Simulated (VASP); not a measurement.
Input:

```yaml
crystal:
  lattice:
    - [1.49891, -2.59619, 0.00000]
    - [1.49891, 2.59619, 0.00000]
    - [0.00000, 0.00000, 3.27111]
  atoms:
    - { symbol: Al, position: [0.00000, 0.00000, 0.00000] }
    - { symbol: B, position: [0.33333, 0.66667, 0.50000] }
    - { symbol: B, position: [0.66667, 0.33333, 0.50000] }
```

Calculation: PBEsol GGA, VASP's PBE PAW potentials (set 64) (plane waves; VASP). Settings: 520 eV cut-off, 13×13×11 Γ-centred mesh, tetrahedra with Blöchl corrections, potentials Al B.

The cores are frozen, which limits the accuracy of field gradients.

**Question.** Give the principal components of the electric field gradient (V/Å²) and the asymmetry η at each nucleus.

**Answer.** 
| atom | Vxx | Vyy | Vzz | η |
|---|---|---|---|---|
| Al1 | 0.0 | 0.0 | 0.0 | - |
| B2 | -6.0 | -6.0 | 12.0 | 0.00 |
| B3 | -6.0 | -6.0 | 12.0 | 0.00 |

The compound is AlB2 in the AlB2 type structure. It was relaxed first.
